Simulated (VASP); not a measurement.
Data:

```xyz
2
Lattice="0.0000 2.2023 2.2023 2.2023 0.0000 2.2023 2.2023 2.2023 0.0000" Properties=species:S:1:pos:R:3 pbc="T T T"
Nb     0.0000     0.0000     0.0000
C      2.2023     2.2023     2.2023
```

All values below come from revPBE GGA, VASP's PBE PAW potentials (set 64) (plane waves; VASP 6.6.1). Numerical set-up: 520 eV cut-off, 14×14×14 Γ-centred mesh, first-order Methfessel-Paxton smearing of 0.10 eV, potentials Nb_sv C.

**Question.** Give the stress tensor in GPa (positive for a compressed cell).

**Answer.** 
```
20.57   0.00   0.00
 0.00  20.57   0.00
 0.00   0.00  20.57
```
The pressure is its mean diagonal, 20.57 GPa.

The compound is NbC in the rock salt structure. This cell is one point of a volume scan, at 0.94 of the reference volume. The electron count is odd and the run is not spin-polarised, which forces a metal.
